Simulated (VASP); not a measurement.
Here is the system:

```
CELL_PARAMETERS angstrom
      1.50316    -2.60355     0.00000
      1.50316     2.60355     0.00000
      0.00000     0.00000     3.29222
ATOMIC_POSITIONS crystal
  Al 0.00000 0.00000 0.00000
  B  0.33333 0.66667 0.50000
  B  0.66667 0.33333 0.50000
```

These are PBE GGA, VASP's PBE PAW potentials (set 64) (plane waves; VASP) values and carry that method's errors. Run with 520 eV cut-off, 13×13×10 Γ-centred mesh, tetrahedra with Blöchl corrections, potentials Al B.

The cores are frozen, which limits the accuracy of field gradients.

**Question.** Give the principal components of the electric field gradient (V/Å²) and the asymmetry η at each nucleus.

**Answer.** 
```
atom   Vxx   Vyy   Vzz     η
----  ----  ----  ----  ----
Al1   -0.2  -0.2   0.4     -
B2    -6.2  -6.2  12.4  0.00
B3    -6.2  -6.2  12.4  0.00
```

The compound is AlB2 in the AlB2 type structure. It was relaxed first.
